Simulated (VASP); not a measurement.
These are PBEsol GGA, VASP's PBE PAW potentials (set 64) (plane waves; VASP 6.6.1) values and carry that method's errors.

A VASP calculation is set up with these files.

### INCAR
```
! general
SYSTEM  =Na2O
PREC    =Accurate
ENCUT   =520   ! plane-wave cut-off (eV)
LREAL   =.False.   ! projection in real space or not
LASPH   =.True.

! electronic loop
EDIFF   =1E-8   ! SCF stop (eV)
NELM    =100   ! most electronic steps
ALGO    =Normal   ! blocked Davidson

! smearing
ISMEAR  =0
SIGMA   =0.01   ! width (eV)

! functional
GGA     =PS   ! PBEsol

! ions
IBRION  =8   ! DFPT with symmetry
NSW     =1   ! most ionic steps

! output
LWAVE   =.False.
LCHARG  =.False.

! other
LEPSILON=.True.
```

KPOINTS:
```
Automatic mesh
0
Gamma
10 10 10
0 0 0
```

File POSCAR:
```
Na2O
3.9149030
  0.0000000000   0.7071068282   0.7071068282
  0.7071068282   0.0000000000   0.7071068282
  0.7071068282   0.7071068282   0.0000000000
Na O
2 1
direct
  0.2500000000   0.2500000000   0.2500000000
  0.7500000000   0.7500000000   0.7500000000
  0.0000000000   0.0000000000   0.0000000000
```

POTCAR, in this order: Na_pv O (PBE.64 set). Program: vasp_std.

The resulting files:

OSZICAR:
```
...
RMM:   8    -0.290926034120E+00   -0.27294E-08   -0.24465E-08  1736   0.526E-04
 Linear response to external field (no local field effect), progress :
  Direction:   3
       N       E                     dE             d eps       ncg     rms          rms(c)
RMM:   1    -0.132989914349E+00   -0.13299E+00   -0.10669E-01  1532   0.663E+00
RMM:   2    -0.228252481727E+00   -0.95263E-01   -0.27741E-02  2274   0.120E+00
RMM:   3    -0.229036084031E+00   -0.78360E-03   -0.12300E-03  2369   0.263E-01
RMM:   4    -0.229062931749E+00   -0.26848E-04   -0.49347E-05  2340   0.500E-02
RMM:   5    -0.229063521008E+00   -0.58926E-06   -0.18648E-06  2295   0.109E-02
RMM:   6    -0.229063582681E+00   -0.61673E-07   -0.20427E-07  2278   0.354E-03
RMM:   7    -0.229063586749E+00   -0.40681E-08   -0.20528E-08  2064   0.102E-03
 Linear response to external field, progress :
  Direction:   1
       N       E                     dE             d eps       ncg     rms          rms(c)
RMM:   1    -0.112823373865E+00   -0.11282E+00    0.29973E-01  3226   0.687E+00
RMM:   2    -0.269317218505E+00   -0.15649E+00    0.14438E-02  4815   0.144E+00    0.751E-01
RMM:   3    -0.270705641061E+00   -0.13884E-02   -0.78922E-03  4701   0.658E-01    0.444E-01
RMM:   4    -0.288960915358E+00   -0.18255E-01   -0.98329E-03  4641   0.807E-01    0.541E-02
RMM:   5    -0.292654255554E+00   -0.36933E-02   -0.56964E-04  5089   0.241E-01    0.217E-02
RMM:   6    -0.292684195917E+00   -0.29940E-04   -0.34108E-05  4906   0.492E-02    0.356E-03
RMM:   7    -0.292842478924E+00   -0.15828E-03   -0.35284E-06  4889   0.141E-02    0.130E-03
RMM:   8    -0.292842534004E+00   -0.55080E-07   -0.10142E-06  5000   0.556E-03    0.217E-04
RMM:   9    -0.292838523579E+00    0.40104E-05   -0.30023E-07  4866   0.154E-03    0.886E-05
RMM:  10    -0.292832038935E+00    0.64846E-05   -0.18265E-07  4901   0.655E-04    0.232E-05
RMM:  11    -0.292832542275E+00   -0.50334E-06   -0.40160E-08  3369   0.267E-04    0.122E-05
RMM:  12    -0.292832751727E+00   -0.20945E-06    0.58870E-09  2329   0.156E-04    0.281E-06
 Linear response to external field, progress :
  Direction:   2
       N       E                     dE             d eps       ncg     rms          rms(c)
RMM:   1    -0.111100324981E+00   -0.11110E+00    0.31696E-01  3222   0.688E+00
RMM:   2    -0.269483910431E+00   -0.15838E+00    0.13213E-02  4814   0.144E+00    0.751E-01
RMM:   3    -0.270707906248E+00   -0.12240E-02   -0.78385E-03  4718   0.656E-01    0.444E-01
RMM:   4    -0.288957227019E+00   -0.18249E-01   -0.98089E-03  4651   0.806E-01    0.541E-02
RMM:   5    -0.292663895046E+00   -0.37067E-02   -0.57284E-04  5098   0.242E-01    0.218E-02
RMM:   6    -0.292687314712E+00   -0.23420E-04   -0.34071E-05  4905   0.493E-02    0.355E-03
RMM:   7    -0.292831933724E+00   -0.14462E-03   -0.29133E-06  4900   0.139E-02    0.133E-03
RMM:   8    -0.292845819610E+00   -0.13886E-04   -0.71531E-07  5011   0.570E-03    0.210E-04
RMM:   9    -0.292840264623E+00    0.55550E-05   -0.26253E-07  4879   0.156E-03    0.139E-04
RMM:  10    -0.292831847132E+00    0.84175E-05   -0.14476E-07  4879   0.883E-04    0.436E-05
RMM:  11    -0.292832087056E+00   -0.23992E-06   -0.27565E-08  4074   0.339E-04    0.143E-05
RMM:  12    -0.292832312254E+00   -0.22520E-06    0.24405E-08  2409   0.168E-04    0.666E-06
 Linear response to external field, progress :
  Direction:   3
       N       E                     dE             d eps       ncg     rms          rms(c)
RMM:   1    -0.110855624586E+00   -0.11086E+00    0.31940E-01  3224   0.688E+00
RMM:   2    -0.269500291702E+00   -0.15864E+00    0.13126E-02  4815   0.144E+00    0.751E-01
RMM:   3    -0.270708232289E+00   -0.12079E-02   -0.78343E-03  4711   0.655E-01    0.444E-01
RMM:   4    -0.288957715061E+00   -0.18249E-01   -0.98089E-03  4649   0.806E-01    0.541E-02
RMM:   5    -0.292664166258E+00   -0.37065E-02   -0.57281E-04  5097   0.242E-01    0.218E-02
RMM:   6    -0.292687367147E+00   -0.23201E-04   -0.34058E-05  4906   0.493E-02    0.355E-03
RMM:   7    -0.292831953065E+00   -0.14459E-03   -0.29131E-06  4898   0.139E-02    0.133E-03
RMM:   8    -0.292845822239E+00   -0.13869E-04   -0.71494E-07  5009   0.570E-03    0.210E-04
RMM:   9    -0.292840256287E+00    0.55660E-05   -0.26169E-07  4882   0.156E-03    0.139E-04
RMM:  10    -0.292831838386E+00    0.84179E-05   -0.14325E-07  4873   0.883E-04    0.435E-05
RMM:  11    -0.292832079590E+00   -0.24120E-06   -0.46387E-08  4069   0.339E-04    0.143E-05
RMM:  12    -0.292832304594E+00   -0.22500E-06    0.17201E-08  2409   0.168E-04    0.667E-06
 Linear response DOF=           2
 Linear response progress:
  Degree of freedom:   1/  2
       N       E                     dE             d eps       ncg     rms          rms(c)
RMM:   1    -0.157915504157E+00   -0.15792E+00   -0.22607E-01  5127   0.774E+00
RMM:   2    -0.161649138589E+00   -0.37336E-02   -0.17571E-02  7612   0.144E+00    0.246E-02
RMM:   3    -0.162047081116E+00   -0.39794E-03   -0.27926E-03  8623   0.432E-01    0.120E-02
RMM:   4    -0.162060787701E+00   -0.13707E-04   -0.87418E-05  9865   0.931E-02    0.744E-03
RMM:   5    -0.162069072282E+00   -0.82846E-05   -0.48190E-06  9035   0.225E-02    0.125E-03
RMM:   6    -0.162068045634E+00    0.10266E-05   -0.53770E-07  9740   0.668E-03    0.520E-04
RMM:   7    -0.162064987851E+00    0.30578E-05   -0.65570E-08  8846   0.227E-03    0.151E-04
RMM:   8    -0.162063844087E+00    0.11438E-05   -0.70802E-09  9599   0.834E-04    0.590E-05
RMM:   9    -0.162063400165E+00    0.44392E-06    0.41993E-08  9195   0.353E-04    0.116E-05
RMM:  10    -0.162063311019E+00    0.89147E-07    0.27602E-08  9923   0.194E-04    0.890E-06
RMM:  11    -0.162063385580E+00   -0.74561E-07    0.16022E-08  9374   0.123E-04    0.117E-06
RMM:  12    -0.162063394482E+00   -0.89018E-08    0.52665E-09  8967   0.877E-05    0.873E-07
 Linear response progress:
  Degree of freedom:   2/  2
       N       E                     dE             d eps       ncg     rms          rms(c)
RMM:   1    -0.368282688050E+00   -0.36828E+00    0.31809E-01  5072   0.335E+00
RMM:   2    -0.361507438104E+00    0.67752E-02   -0.66201E-03  4584   0.689E-01    0.962E-02
RMM:   3    -0.362518241238E+00   -0.10108E-02   -0.61450E-04  4787   0.192E-01    0.552E-02
RMM:   4    -0.364000659357E+00   -0.14824E-02   -0.44553E-04  4282   0.154E-01    0.137E-02
RMM:   5    -0.363933885757E+00    0.66774E-04   -0.23561E-05  5024   0.495E-02    0.360E-03
RMM:   6    -0.363808929217E+00    0.12496E-03   -0.23398E-06  4426   0.143E-02    0.130E-03
RMM:   7    -0.363833433121E+00   -0.24504E-04   -0.30329E-07  4562   0.571E-03    0.283E-04
RMM:   8    -0.363831353334E+00    0.20798E-05   -0.76639E-08  5168   0.199E-03    0.101E-04
RMM:   9    -0.363828555139E+00    0.27982E-05   -0.24659E-08  4577   0.687E-04    0.495E-05
RMM:  10    -0.363830042034E+00   -0.14869E-05   -0.15323E-08  4737   0.294E-04    0.156E-05
RMM:  11    -0.363830215267E+00   -0.17323E-06   -0.60739E-09  4817   0.107E-04    0.541E-06
RMM:  12    -0.363830049655E+00    0.16561E-06   -0.24325E-08  5210   0.646E-05    0.179E-06
RMM:  13    -0.363830073225E+00   -0.23569E-07   -0.40539E-08  4580   0.381E-05    0.306E-07
RMM:  14    -0.363830080214E+00   -0.69899E-08   -0.43305E-08  3030   0.315E-05    0.194E-07
 Linear response finished
```

### OUTCAR
```
------------------------ aborting loop because EDIFF is reached ----------------------------------------

 HEAD OF MICROSCOPIC STATIC DIELECTRIC TENSOR (INDEPENDENT PARTICLE, excluding Hartree and local field effects)
 ------------------------------------------------------
           3.350775     0.000000    -0.000000
          -0.000000     3.350775    -0.000000
          -0.000000     0.000000     3.350775
 ------------------------------------------------------

 MACROSCOPIC STATIC DIELECTRIC TENSOR (including local field effects in DFT)
 ------------------------------------------------------
           3.245499    -0.000000     0.000000
           0.000000     3.245499     0.000000
          -0.000000     0.000000     3.245499
 ------------------------------------------------------

 PIEZOELECTRIC TENSOR (including local field effects)  for field in x, y, z        (e  Angst)
          XX          YY          ZZ          XY          YZ          ZX
  --------------------------------------------------------------------------------
  x     0.00000     0.00000     0.00000     0.00000     0.00000     0.00000
  y     0.00000     0.00000     0.00000     0.00000     0.00000     0.00000
  z     0.00000     0.00000     0.00000     0.00000     0.00000     0.00000

 PIEZOELECTRIC TENSOR (including local field effects)  for field in x, y, z        (C/m^2)
          XX          YY          ZZ          XY          YZ          ZX
  --------------------------------------------------------------------------------
  x     0.00000     0.00000     0.00000     0.00000     0.00000     0.00000
  y     0.00000     0.00000     0.00000     0.00000     0.00000     0.00000
  z     0.00000     0.00000     0.00000     0.00000     0.00000     0.00000

 BORN EFFECTIVE CHARGES (including local field effects) (in |e|, cummulative output)
 ---------------------------------------------------------------------------------
 ion    1
    1     0.90050     0.00000     0.00000
    2     0.00000     0.90050     0.00000
    3     0.00000     0.00000     0.90050
 ion    2
    1     0.90050     0.00000     0.00000
    2     0.00000     0.90050     0.00000
    3     0.00000     0.00000     0.90050
 ion    3
    1    -1.80100     0.00000     0.00000
    2     0.00000    -1.80100     0.00000
    3     0.00000     0.00000    -1.80100

   1 f  =    8.407351 THz    52.824946 2PiTHz  280.439054 cm-1    34.769996 meV
             X         Y         Z           dx          dy          dz
      1.384127  1.384127  1.384127    -0.029668   -0.120653   -0.339441
      4.152382  4.152382  4.152382    -0.029668   -0.120653   -0.339441
      0.000000  0.000000  0.000000     0.070542    0.286880    0.807099

   2 f  =    8.407351 THz    52.824946 2PiTHz  280.439054 cm-1    34.769996 meV
             X         Y         Z           dx          dy          dz
      1.384127  1.384127  1.384127     0.323690   -0.158422    0.028019
      4.152382  4.152382  4.152382     0.323690   -0.158422    0.028019
      0.000000  0.000000  0.000000    -0.769646    0.376684   -0.066622

   3 f  =    8.407351 THz    52.824946 2PiTHz  280.439054 cm-1    34.769996 meV
             X         Y         Z           dx          dy          dz
      1.384127  1.384127  1.384127    -0.158122   -0.301667    0.121046
      4.152382  4.152382  4.152382    -0.158122   -0.301667    0.121046
      0.000000  0.000000  0.000000     0.375970    0.717282   -0.287815

   4 f  =    7.218951 THz    45.358008 2PiTHz  240.798291 cm-1    29.855170 meV
             X         Y         Z           dx          dy          dz
      1.384127  1.384127  1.384127    -0.153294   -0.668254    0.173024
      4.152382  4.152382  4.152382     0.153294    0.668254   -0.173024
      0.000000  0.000000  0.000000    -0.000000    0.000000   -0.000000

   5 f  =    7.218951 THz    45.358008 2PiTHz  240.798291 cm-1    29.855170 meV
             X         Y         Z           dx          dy          dz
      1.384127  1.384127  1.384127     0.689849   -0.154640    0.013934
      4.152382  4.152382  4.152382    -0.689849    0.154640   -0.013934
      0.000000  0.000000  0.000000    -0.000000    0.000000    0.000000

   6 f  =    7.218951 THz    45.358008 2PiTHz  240.798291 cm-1    29.855170 meV
             X         Y         Z           dx          dy          dz
      1.384127  1.384127  1.384127    -0.024671   -0.171822   -0.685470
      4.152382  4.152382  4.152382     0.024671    0.171822    0.685470
      0.000000  0.000000  0.000000     0.000000   -0.000000    0.000000

   7 f/i=    0.030369 THz     0.190815 2PiTHz    1.013006 cm-1     0.125597 meV
             X         Y         Z           dx          dy          dz
      1.384127  1.384127  1.384127    -0.605479   -0.051949    0.006170
      4.152382  4.152382  4.152382    -0.605479   -0.051949    0.006170
      0.000000  0.000000  0.000000    -0.509293   -0.043697    0.005190

   8 f/i=    0.030369 THz     0.190815 2PiTHz    1.013006 cm-1     0.125597 meV
             X         Y         Z           dx          dy          dz
      1.384127  1.384127  1.384127    -0.029578    0.280826   -0.538149
      4.152382  4.152382  4.152382    -0.029578    0.280826   -0.538149
      0.000000  0.000000  0.000000    -0.024880    0.236214   -0.452659

   9 f/i=    0.030369 THz     0.190815 2PiTHz    1.013006 cm-1     0.125597 meV
             X         Y         Z           dx          dy          dz
      1.384127  1.384127  1.384127     0.043150   -0.536452   -0.282312
      4.152382  4.152382  4.152382     0.043150   -0.536452   -0.282312
      0.000000  0.000000  0.000000     0.036295   -0.451231   -0.237463

 MACROSCOPIC STATIC DIELECTRIC TENSOR IONIC CONTRIBUTION
 ------------------------------------------------------
           4.024786    -0.000000     0.000000
           0.000000     4.024786     0.000000
           0.000000     0.000000     4.024786
 ------------------------------------------------------

 ELASTIC MODULI CONTR FROM IONIC RELAXATION (kBar)
 Direction    XX          YY          ZZ          XY          YZ          ZX
 --------------------------------------------------------------------------------
 XX          -0.0000      0.0000      0.0000     -0.0000      0.0000     -0.0000
...
```
(Selected blocks of OUTCAR.)

**OUTCAR**
```
 val. band max:        0.3649500081   @ k =  -0.1000   0.1000   0.0000

 cond. band min:       2.2943353398   @ k =   0.0000   0.0000   0.0000


 Fermi energy:         0.4660771940

 k-point     1 :       0.0000    0.0000    0.0000
  band No.  band energies     occupation
      1     -21.3779      2.00000
      2     -21.3779      2.00000
      3     -21.3779      2.00000
      4     -21.1650      2.00000
      5     -21.1650      2.00000
      6     -21.1650      2.00000
      7     -14.2024      2.00000
      8       0.3584      2.00000
      9       0.3584      2.00000
     10       0.3584      2.00000
     11       2.2943      0.00000
     12      13.2235      0.00000
     13      13.2235      0.00000
     14      13.2235      0.00000

 k-point     2 :       0.1000    0.0000    0.0000
  band No.  band energies     occupation
      1     -21.3757      2.00000
      2     -21.3733      2.00000
      3     -21.3733      2.00000
      4     -21.1765      2.00000
      5     -21.1708      2.00000
      6     -21.1707      2.00000
      7     -14.1797      2.00000
      8       0.0856      2.00000
      9       0.3548      2.00000
     10       0.3548      2.00000
     11       2.6957      0.00000
     12      12.3371      0.00000
     13      12.9398      0.00000
     14      12.9398      0.00000

 k-point     3 :       0.2000    0.0000    0.0000
  band No.  band energies     occupation
      1     -21.3694      2.00000
      2     -21.3597      2.00000
      3     -21.3597      2.00000
      4     -21.2070      2.00000
      5     -21.1873      2.00000
      6     -21.1873      2.00000
      7     -14.1208      2.00000
      8      -0.3839      2.00000
      9       0.3452      2.00000
     10       0.3452      2.00000
     11       3.5391      0.00000
     12      10.8437      0.00000
     13      12.2139      0.00000
     14      12.2139      0.00000

 k-point     4 :       0.3000    0.0000    0.0000
  band No.  band energies     occupation
...
```

The dielectric response may not be converged in the k-mesh; for small gaps it tends to come out too large.

The compound is Na2O in the antifluorite structure. It was relaxed first.
